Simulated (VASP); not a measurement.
```yaml
crystal:
  lattice:
    - [3.86779, 0.00000, 0.00000]
    - [0.00000, 3.86779, 0.00000]
    - [0.00000, 0.00000, 5.05264]
  atoms:
    - { symbol: Sn, position: [0.50000, 0.00000, 0.76982] }
    - { symbol: Sn, position: [0.00000, 0.50000, 0.23018] }
    - { symbol: O, position: [0.50000, 0.50000, 0.00000] }
    - { symbol: O, position: [0.00000, 0.00000, 0.00000] }
```

Level of theory: PBE GGA, VASP's PBE PAW potentials (set 64) (plane waves; VASP). Numerical set-up: 600 eV cut-off, 8×8×6 Γ-centred mesh, Gaussian smearing of 0.050 eV, potentials Sn_d O.

Without a dispersion term in the relaxation, distances and binding between the weakly bound layers, chains or molecules are unreliable, and so is what depends on them. Unless said otherwise, spin-orbit coupling is left out, though it shifts the bands of the heavy elements here.

Each row applies one change to this cell, which was relaxed at other settings and keeps the small stress of the first row; at a fixed cut-off the stress holds a Pulay part, so it need not integrate to ΔE exactly. Stress is in GPa, positive when the cell is compressed; gaps are those on the k-mesh, and 0.00 means metallic.

```
change                                            ΔE (meV/atom)    σxx    σyy    σzz  largest shear component, with its sign (GPa)  largest force (eV/Å)  gap (eV)
------------------------------------------------  -------------  -----  -----  -----  --------------------------------------------  --------------------  --------
none                                                        0.0  -0.04  -0.04  -0.08                                          0.00                 0.001      0.46
isotropic strain of +0.5 % with the ions relaxed            0.3  -0.86  -0.86  -0.27                                          0.00                 0.001      0.58
isotropic strain of -0.5 % with the ions relaxed            0.8   0.84   0.84   0.12                                          0.00                 0.000      0.34
isotropic strain of +1.0 % with the ions relaxed            1.7  -1.60  -1.60  -0.41                                          0.00                 0.001      0.69
isotropic strain of -1.0 % with the ions relaxed            2.8   1.76   1.76   0.35                                          0.00                 0.000      0.22
isotropic strain of +1.5 % with the ions relaxed            4.0  -2.29  -2.29  -0.53                                          0.00                 0.002      0.79
isotropic strain of -1.5 % with the ions relaxed            6.0   2.75   2.75   0.62                                          0.00                 0.000      0.09
isotropic strain of +2.0 % with the ions relaxed            7.2  -2.94  -2.94  -0.64                                          0.00                 0.003      0.89
isotropic strain of -2.0 % with the ions relaxed           10.4   3.68   3.68   0.82                                          0.00                 0.000      0.00
isotropic strain of +2.5 % with the ions relaxed           11.4  -3.54  -3.54  -0.73                                          0.00                 0.000      0.98
isotropic strain of -2.5 % with the ions relaxed           16.0   4.76   4.76   1.10                                          0.00                 0.002      0.00
isotropic strain of +3.0 % with the ions relaxed           16.3  -4.10  -4.10  -0.81                                          0.00                 0.000      1.07
isotropic strain of -3.0 % with the ions relaxed           23.1   5.98   5.98   1.51                                          0.00                 0.000      0.00
```

Failed runs are left out, and for metals the shear rows, which the mesh's noise covers.

The compound is SnO in the litharge structure.
